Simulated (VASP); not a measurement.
VASP runs on Al2Pd (space group Fm-3m) share one base input (PBEsol GGA, plane waves, VASP's PBE PAW potentials (set 64)) and change the settings named in each case.

File KPOINTS:
```
Automatic mesh
0
Gamma
7 7 7
0 0 0
```

### POSCAR
```
Al2Pd
2.9495350
  0.0000000000   1.0000000000   1.0000000000
  1.0000000000   0.0000000000   1.0000000000
  1.0000000000   1.0000000000   0.0000000000
Al Pd
2 1
Cartesian
  0.5000000000   0.5000000000   0.5000000000
  1.5000000000   1.5000000000   1.5000000000
  0.0000000000   0.0000000000   0.0000000000
```

**INCAR**
```
ALGO = Normal
EDIFF = 1E-6
ENCUT = 300
GGA = PS
ISIF = 2
ISMEAR = 0
LASPH = .TRUE.
LCHARG = .FALSE.
LMAXMIX = 4
LREAL = .FALSE.
LWAVE = .FALSE.
NELM = 100
PREC = Accurate
SIGMA = 0.136
SYSTEM = Al2Pd
```

POTCAR, in this order: Al Pd (PBE.64 set). Program: vasp_std.

| change | E(σ→0) (eV/atom) | pressure (GPa) | −TS (eV) |
|---|---|---|---|
| base run | -5.3202 | -0.65 | -0.0241 |
| GGA removed, POTCAR Al Pd (LDA.64 set) | -5.5965 | -3.39 | -0.0237 |
| GGA_COMPAT = .FALSE., LNONCOLLINEAR = .TRUE., LSORBIT = .TRUE., MAGMOM = 0.0 0.0 0.0 0.0 0.0 0.0 0.0 0.0 0.0, program vasp_ncl | -5.3322 | [?] | [?] |
| KPOINTS 3×3×3 Γ-centred mesh | -5.3334 | -1.17 | -0.0311 |

**Question.** Some entries are withheld; supply them.

**Answer.** 
- GGA_COMPAT = .FALSE., LNONCOLLINEAR = .TRUE., LSORBIT = .TRUE., MAGMOM = 0.0 0.0 0.0 0.0 0.0 0.0 0.0 0.0 0.0, program vasp_ncl, pressure (GPa): -0.66
- GGA_COMPAT = .FALSE., LNONCOLLINEAR = .TRUE., LSORBIT = .TRUE., MAGMOM = 0.0 0.0 0.0 0.0 0.0 0.0 0.0 0.0 0.0, program vasp_ncl, −TS (eV): -0.0228

Energies of different potentials or functionals have different zeros.  At 300 eV the pressure can carry a Pulay error.

Left out are runs that ran out of time, are held back, or changed the cell or the kind of run, fixed moments of cells without a moment, rows past the twelfth, gaps on odd meshes, pressures of charged cells and columns that move by less than the noise.

The structure comes from a computed database's Al2Pd entry; how it stands against other phases isn't given here. The cell was not relaxed at this level.
